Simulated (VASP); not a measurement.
```xyz
3
Lattice="0.0000 2.8900 2.8900 2.8900 0.0000 2.8900 2.8900 2.8900 0.0000" Properties=species:S:1:pos:R:3 pbc="T T T"
Ba     0.0000     0.0000     0.0000
F      1.4450     1.4450     1.4450
F      4.3349     4.3349     4.3349
```

The numbers are results of PBEsol GGA, VASP's PBE PAW potentials (set 64) (plane waves; VASP), not measurements. Settings: 620 eV cut-off, 7×7×7 Γ-centred mesh, Gaussian smearing of 0.050 eV, potentials Ba_sv F.

Energy and stress use the plane-wave basis of the starting cell.

Task: The ions, cell shape and volume at an external pressure of 30.0 GPa are relaxed. Which structure does the run end with?

Result: 
```xyz
3
Lattice="0.0000 2.8323 2.8323 2.8323 0.0000 2.8323 2.8323 2.8323 0.0000" Properties=species:S:1:pos:R:3 pbc="T T T"
Ba     2.8323     5.6646     2.8323
F      1.4161     1.4161     1.4161
F      4.2484     4.2484     4.2484
```
Space group Fm-3m (225), at a tolerance of 0.03 Å.

Task: How do energy and volume change from the first to the last step?

Result: The energy (σ→0) changes by +145.3 meV/atom and the volume by -5.9 %, in 4 ionic steps.

The compound is BaF2 in the fluorite structure. This run relaxes it under an external pressure of 30 GPa. The starting cell is already compressed, to about 20 GPa, so the changes aren't those from zero pressure. Real BaF2 turns into denser phases well below 30 GPa, so fluorite is a hypothetical structure here. Symmetry was kept, so distortions that lower it aren't found.
